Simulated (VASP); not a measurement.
# Nb3Ga (Pm-3m) in VASP: notebook

The runs below take Nb3Ga through single point, with PBEsol.

Everything below comes from runs of VASP 6.6.1. Logs are shortened: lines on timing, memory, paths and dates and some standing lists are left out, and cuts for length are marked.

### Step 1. Starting point

The structure is cubic, space group Pm-3m (No. 221). The conventional cell has a = 4.052 Å, b = 4.052 Å, c = 4.052 Å, α = 90.00°, β = 90.00°, γ = 90.00°. Ga (site symmetry m-3m) is surrounded by 12 Nb at 2.87 Å. Around Nb (site symmetry 4/mmm) lie 4 Ga at 2.87 Å and 8 Nb at 2.87 Å.

The cell was built by a generator and needn't be a form met in nature.

### Step 2. Single point, PBEsol

Contents of INCAR:

```
SYSTEM = Nb3Ga
PREC = Accurate
ENCUT = 520
EDIFF = 1E-6
ISMEAR = -1
SIGMA = 0.05
LREAL = .FALSE.
LASPH = .TRUE.
NELM = 60
ALGO = Normal
ISIF = 2
LWAVE = .FALSE.
LCHARG = .TRUE.
GGA = PS
LELF = .TRUE.
LVHAR = .TRUE.
NBANDS = 34
```

Contents of KPOINTS:

```
Automatic mesh
0
G
  4 4 4
  0 0 0
```

Contents of POSCAR:

```
Nb3Ga
1.0
    4.0519803716      0.0000000000      0.0000000000
    0.0000000000      4.0519803716      0.0000000000
    0.0000000000      0.0000000000      4.0519803716
Ga Nb
1 3
Direct
    0.0000000000      0.0000000000      0.0000000000
    0.0000000000      0.5000000000      0.5000000000
    0.5000000000      0.0000000000      0.5000000000
    0.5000000000      0.5000000000      0.0000000000
```

Potentials or basis: VASP PAW PBE potentials, release 64 (Ga_d, Nb_sv).

Launch:

```bash
$ cat potpaw_PBE.64/Ga_d/POTCAR potpaw_PBE.64/Nb_sv/POTCAR > POTCAR
$ mpirun -np 1 vasp_std > vasp.out
```

OUTCAR:

```text
SYSTEM = Nb3Ga
   PREC = Accurate
   ENCUT = 520
   EDIFF = 1E-6
   ISMEAR = -1
   LREAL = .FALSE.
   LASPH = .TRUE.
   NELM = 60
   ISIF = 2
   GGA = PS

 ion  position               nearest neighbor table
   1  0.000  0.000  0.000-   2 2.87   3 2.87   4 2.87   2 2.87   3 2.87   2 2.87   4 2.87   2 2.87
                             3 2.87   4 2.87   3 2.87   4 2.87
   2  0.000  0.500  0.500-   1 2.87   3 2.87   4 2.87   1 2.87   4 2.87   1 2.87   3 2.87   1 2.87
                             3 2.87   4 2.87   4 2.87   3 2.87
   3  0.500  0.000  0.500-   1 2.87   2 2.87   4 2.87   1 2.87   4 2.87   2 2.87   4 2.87   4 2.87
                             1 2.87   2 2.87   1 2.87   2 2.87
   4  0.500  0.500  0.000-   1 2.87   2 2.87   3 2.87   2 2.87   3 2.87   1 2.87   3 2.87   3 2.87
                             1 2.87   2 2.87   2 2.87   1 2.87

  LATTYP: Found a simple cubic cell.
 ALAT       =     4.0519803716

  Lattice vectors:

 A1 = (   4.0519803716,   0.0000000000,   0.0000000000)
 A2 = (   0.0000000000,   4.0519803716,   0.0000000000)
 A3 = (   0.0000000000,   0.0000000000,   4.0519803716)

Analysis of symmetry for initial positions (statically):
=====================================================================
 Subroutine PRICEL returns:
 Original cell was already a primitive cell.

 Routine SETGRP: Setting up the symmetry group for a
 simple cubic supercell.

 Subroutine GETGRP returns: Found 48 space group operations
 (whereof 48 operations were pure point group operations)
 out of a pool of 48 trial point group operations.

The static configuration has the point symmetry O_h .

Analysis of symmetry for dynamics (positions and initial velocities):
=====================================================================
 Subroutine PRICEL returns:
 Original cell was already a primitive cell.

 Routine SETGRP: Setting up the symmetry group for a
 simple cubic supercell.

 Subroutine GETGRP returns: Found 48 space group operations
 (whereof 48 operations were pure point group operations)
 out of a pool of 48 trial point group operations.

The dynamic configuration has the point symmetry O_h .

 Subroutine INISYM returns: Found 48 space group operations
 (whereof 48 operations are pure point group operations),
 and found     1 'primitive' translations

----------------------------------------------------------------------------------------

                                     Primitive cell

  volume of cell :      66.5276

  direct lattice vectors                    reciprocal lattice vectors
     4.051980372  0.000000000  0.000000000     0.246792903  0.000000000  0.000000000
     0.000000000  4.051980372  0.000000000     0.000000000  0.246792903  0.000000000
     0.000000000  0.000000000  4.051980372     0.000000000  0.000000000  0.246792903

  length of vectors
     4.051980372  4.051980372  4.051980372     0.246792903  0.246792903  0.246792903

  position of ions in fractional coordinates (direct lattice)
     0.000000000  0.000000000  0.000000000
     0.000000000  0.500000000  0.500000000
     0.500000000  0.000000000  0.500000000
     0.500000000  0.500000000  0.000000000

  ion indices of the primitive-cell ions
   primitive index   ion index
                 1           1
                 2           2
                 3           3
                 4           4

----------------------------------------------------------------------------------------

 KPOINTS: Automatic mesh

Automatic generation of k-mesh.
 Grid dimensions read from file:
 generate k-points for:    4    4    4

 Generating k-lattice:

  Cartesian coordinates                     Fractional coordinates (reciprocal lattice)
     0.061698226  0.000000000  0.000000000     0.250000000  0.000000000  0.000000000
     0.000000000  0.061698226  0.000000000     0.000000000  0.250000000  0.000000000
     0.000000000  0.000000000  0.061698226     0.000000000  0.000000000  0.250000000

  Length of vectors
     0.061698226  0.061698226  0.061698226

  Shift w.r.t. Gamma in fractional coordinates (k-lattice)
     0.000000000  0.000000000  0.000000000

 Subroutine IBZKPT returns following result:
 ===========================================

 Found     10 irreducible k-points:

 Following reciprocal coordinates:
            Coordinates               Weight
  0.000000  0.000000  0.000000      1.000000
  0.250000  0.000000  0.000000      6.000000
  0.500000  0.000000  0.000000      3.000000
  0.250000  0.250000  0.000000     12.000000
  0.500000  0.250000  0.000000     12.000000
  0.500000  0.500000  0.000000      3.000000
  0.250000  0.250000  0.250000      8.000000
  0.500000  0.250000  0.250000     12.000000
  0.500000  0.500000  0.250000      6.000000
  0.500000  0.500000  0.500000      1.000000
   k-points           NKPTS =     10   k-points in BZ     NKDIM =     10   number of bands    NBANDS=     34
   number of dos      NEDOS =    301   number of ions     NIONS =      4
   total plane-waves  NPLWV =  27000
   dimension x,y,z NGX =    30 NGY =   30 NGZ =   30
   dimension x,y,z NGXF=    60 NGYF=   60 NGZF=   60
   ions per type =               1   3
   NGX,Y,Z   is equivalent  to a cutoff of  12.31, 12.31, 12.31 a.u.
   NGXF,Y,Z  is equivalent  to a cutoff of  24.62, 24.62, 24.62 a.u.
 SYSTEM =  Nb3Ga
   PREC   = accura    normal or accurate (medium, high low for compatibility)
   ISTART =      0    job   : 0-new  1-cont  2-samecut
   ICHARG =      2    charge: 1-file 2-atom 10-const
   ISPIN  =      1    spin polarized calculation?
   LNONCOLLINEAR =      F non collinear calculations
   LSORBIT =      F    spin-orbit coupling
   LASPH  =      T    aspherical Exc in radial PAW
   ENCUT  =  520.0 eV  38.22 Ry    6.18 a.u.   7.53  7.53  7.53*2*pi/ulx,y,z
   NELM   =     60;   NELMIN=  2; NELMDL= -5     # of ELM steps
   EDIFF  = 0.1E-05   stopping-criterion for ELM
   LREAL  =      F    real-space projection
   EDIFFG = 0.1E-04   stopping-criterion for IOM
   NSW    =      0    number of steps for IOM
   IBRION =     -1    ionic relax: 0-MD 1-quasi-New 2-CG
   NFREE  =      0    steps in history (QN), initial steepest desc. (CG)
   ISIF   =      2    stress and relaxation
   ISYM   =      2    0-nonsym 1-usesym 2-fastsym
   POTIM  = 0.5000    time-step for ionic-motion
   TEBEG  =    0.0;   TEEND  =   0.0 temperature during run
   PSTRESS=    0.0 pullay stress
   NELECT =      52.0000    total number of electrons
   NUPDOWN=      -1.0000    fix difference up-down
   EMIN   =  10.00;   EMAX   =-10.00  energy-range for DOS
   EFERMI =   0.00;   METHOD = LEGACY
   ISMEAR =    -1;   SIGMA  =   0.05  broadening in eV -4-tet -1-fermi 0-gaus
   EFERMI_NEDOS =   21; number of points for ismear=-14 and -15
   IALGO  =     38    algorithm
   IMIX   =      4    mixing-type and parameters
     AMIX     =   0.40;   BMIX     =  1.00
     AMIX_MAG =   1.60;   BMIX_MAG =  1.00
  volume/ion in A,a.u.               =      16.63       112.24
  Fermi-wavevector in a.u.,A,eV,Ry     =   1.508025  2.849755 30.941555  2.274140
  Thomas-Fermi vector in A             =   2.618534
   LORBIT       =      0    0 simple, 1 ext, 2 COOP (PROOUT), +10 PAW based schemes
   GGA     = PS    functional components
   LHFCALC =     F    Hartree Fock is set to
   AEXX    =    0.0000 exact exchange contribution
   IVDW    =     0    specifies the selected vdW correction
   LEPSILON=     F    determine dielectric tensor
   LRPA    =     F    only Hartree local field effects (RPA)
 non-spin polarized calculation
  energy-cutoff  :      520.00
  volume of cell :       66.53
 maximum number of plane-waves:      1856
   NGX = 15   NGY = 15   NGZ = 15

 number of electron      52.0000017 magnetization

 Free energy of the ion-electron system (eV)
  ---------------------------------------------------
  ext. energy  EPLUGINS =         0.00000000
  ---------------------------------------------------
  free energy    TOTEN  =       -36.69716111 eV

  energy without entropy =      -36.64438677  energy(sigma->0) =      -36.67077394

 E-fermi :  11.0540     XC(G=0): -12.7633

 val. band max:       10.9942797133   @ k =   0.2500   0.2500   0.0000
 cond. band min:      11.0792992227   @ k =   0.5000   0.0000   0.0000
 fundamental gap:      0.0850195094
 Fermi energy:        11.0540461733

 k-point     1 :       0.0000    0.0000    0.0000
  band No.  band energies     occupation
      1     -43.5863      2.00000
      2     -43.2726      2.00000
      3     -43.2726      2.00000
      4     -20.1362      2.00000
      5     -20.1362      2.00000
      6     -20.1362      2.00000
[... 26 lines left out ...]
     33      16.3648      0.00000
     34      17.0694      0.00000

 k-point     2 :       0.2500    0.0000    0.0000
  band No.  band energies     occupation
      1     -43.5467      2.00000
      2     -43.3129      2.00000
      3     -43.2721      2.00000
      4     -20.0461      2.00000
      5     -20.0461      2.00000
      6     -19.9953      2.00000
[... 26 lines left out ...]
     33      15.3096      0.00000
     34      16.3026      0.00000

 k-point     3 :       0.5000    0.0000    0.0000
  band No.  band energies     occupation
      1     -43.4823      2.00000
      2     -43.3780      2.00000
      3     -43.2715      2.00000
      4     -19.9198      2.00000
      5     -19.9198      2.00000
      6     -19.6957      2.00000
[... 26 lines left out ...]
     33      15.1543      0.00000
     34      15.7373      0.00000

 k-point     4 :       0.2500    0.2500    0.0000
  band No.  band energies     occupation
      1     -43.5114      2.00000
      2     -43.3248      2.00000
      3     -43.2949      2.00000
      4     -20.1043      2.00000
      5     -19.9507      2.00000
      6     -19.7919      2.00000
[... 26 lines left out ...]
     33      14.5742      0.00000
     34      15.6962      0.00000

 k-point     5 :       0.5000    0.2500    0.0000
  band No.  band energies     occupation
      1     -43.4513      2.00000
      2     -43.3771      2.00000
      3     -43.3022      2.00000
      4     -19.9768      2.00000
      5     -19.9418      2.00000
      6     -19.8071      2.00000
[... 26 lines left out ...]
     33      14.1797      0.00000
     34      15.1689      0.00000

 k-point     6 :       0.5000    0.5000    0.0000
  band No.  band energies     occupation
      1     -43.3767      2.00000
      2     -43.3763      2.00000
      3     -43.3763      2.00000
      4     -20.0840      2.00000
      5     -20.0227      2.00000
      6     -19.5760      2.00000
[... 26 lines left out ...]
     33      13.7176      0.00000
     34      13.9649      0.00000

 k-point     7 :       0.2500    0.2500    0.2500
  band No.  band energies     occupation
      1     -43.4816      2.00000
      2     -43.3241      2.00000
      3     -43.3241      2.00000
      4     -20.2221      2.00000
      5     -19.8481      2.00000
      6     -19.8481      2.00000
[... 26 lines left out ...]
     33      13.7979      0.00000
     34      16.5451      0.00000

 k-point     8 :       0.5000    0.2500    0.2500
  band No.  band energies     occupation
      1     -43.4289      2.00000
      2     -43.3763      2.00000
      3     -43.3234      2.00000
      4     -20.2120      2.00000
      5     -19.9596      2.00000
      6     -19.9002      2.00000
[... 26 lines left out ...]
     33      14.1559      0.00000
     34      15.9958      0.00000

 k-point     9 :       0.5000    0.5000    0.2500
  band No.  band energies     occupation
      1     -43.3757      2.00000
      2     -43.3755      2.00000
      3     -43.3755      2.00000
      4     -20.3183      2.00000
      5     -20.0793      2.00000
      6     -19.9252      2.00000
[... 26 lines left out ...]
     33      13.8301      0.00000
     34      15.2816      0.00000

 k-point    10 :       0.5000    0.5000    0.5000
  band No.  band energies     occupation
      1     -43.3747      2.00000
      2     -43.3747      2.00000
      3     -43.3747      2.00000
      4     -20.5003      2.00000
      5     -20.0746      2.00000
      6     -20.0746      2.00000
[... 26 lines left out ...]
     33      13.7033      0.00000
     34      15.5577      0.00000

------------------------ aborting loop because EDIFF is reached ----------------------------------------

  FORCE on cell =-STRESS in cart. coord.  units (eV):
  Direction    XX          YY          ZZ          XY          YZ          ZX
  --------------------------------------------------------------------------------------
  -------------------------------------------------------------------------------------
  Total        0.6650068      0.6650068      0.6650068      0.0000000     -0.0000000      0.0000000
  in kB       16.0152857     16.0152857     16.0152857      0.0000000     -0.0000000      0.0000000
  external PRESSURE =      16.0152857 kB  Pullay stress =       0.0000000 kB

 VOLUME and BASIS-vectors are now :
 -----------------------------------------------------------------------------
  energy-cutoff  :      520.00
  volume of cell :       66.53
      direct lattice vectors                 reciprocal lattice vectors
     4.051980372  0.000000000  0.000000000     0.246792903  0.000000000  0.000000000
     0.000000000  4.051980372  0.000000000     0.000000000  0.246792903  0.000000000
     0.000000000  0.000000000  4.051980372     0.000000000  0.000000000  0.246792903

 POSITION                                       TOTAL-FORCE (eV/Angst)
 -----------------------------------------------------------------------------------
      0.00000      0.00000      0.00000         0.000000      0.000000      0.000000
      0.00000      2.02599      2.02599         0.000000      0.000000      0.000000
      2.02599      0.00000      2.02599         0.000000      0.000000      0.000000
      2.02599      2.02599      0.00000         0.000000      0.000000      0.000000
 -----------------------------------------------------------------------------------
    total drift:                                0.000000      0.000000     -0.000000

  FREE ENERGIE OF THE ION-ELECTRON SYSTEM (eV)
  ---------------------------------------------------
  free  energy   TOTEN  =       -36.6971611146 eV

  energy  without entropy=      -36.6443867726  energy(sigma->0) =      -36.67077394
```

Run time: 31 s. Hardware: 1 thread of Intel Xeon 6975P-C, shared host; peak memory 0.17 GiB.

Results:

```yaml
Free_energy: -36.6972 eV
Pressure: 1.6 GPa
Band_gap_on_the_k_mesh: none (metal or under the smearing width)
```

Caveat: the k mesh is coarse (spacing up to 0.39 Å⁻¹), so the values aren't converged; the PAW data sets were made with another functional, which shifts forces and pressure a little.

### Step 3. Single point, PBEsol

This run uses another cell than the first one, of 16.97 Å³/atom, 1.020 times its volume.

INCAR is that of step 2.

KPOINTS is that of step 2.

Contents of POSCAR:

```
Nb3Ga
1.0
    4.0790847250      0.0000000000      0.0000000000
    0.0000000000      4.0790847250      0.0000000000
    0.0000000000      0.0000000000      4.0790847250
Ga Nb
1 3
Direct
    0.0000000000      0.0000000000      0.0000000000
    0.0000000000      0.5000000000      0.5000000000
    0.5000000000      0.0000000000      0.5000000000
    0.5000000000      0.5000000000      0.0000000000
```

Potentials or basis: VASP PAW PBE potentials, release 64 (Ga_d, Nb_sv).

Launch:

```bash
$ cat potpaw_PBE.64/Ga_d/POTCAR potpaw_PBE.64/Nb_sv/POTCAR > POTCAR
$ mpirun -np 1 vasp_std > vasp.out
```

It took 25 s on 1 thread of Intel Xeon 6975P-C, shared host; peak memory 0.17 GiB.

Results (log left out):

```
Free energy            : -36.6968 eV
Pressure               : -1.9 GPa
Band gap on the k mesh : none (metal or under the smearing width)
```

Levels at points of the mesh, in eV from the Fermi level:
```
           k point  band 22  band 23  band 24  band 25  band 26  band 27  band 28  band 29  band 30  band 31
(0.00, 0.00, 0.00)    -2.76    -2.76    -2.76     0.97     0.97     0.97     1.73     1.73     1.73     3.81
(0.50, 0.00, 0.00)    -2.44    -2.24    -0.99     0.02     0.02     0.33     0.55     1.25     1.77     1.77
(0.50, 0.50, 0.00)    -1.51    -1.46    -1.46    -1.24     0.12     0.12     1.31     1.31     1.36     1.53
(0.50, 0.50, 0.50)    -1.05    -1.05    -1.05    -0.20    -0.20    -0.20     1.50     1.50     1.50     1.91
```

Caveat: the k mesh is coarse (spacing up to 0.39 Å⁻¹), so the values aren't converged; the PAW data sets were made with another functional, which shifts forces and pressure a little.
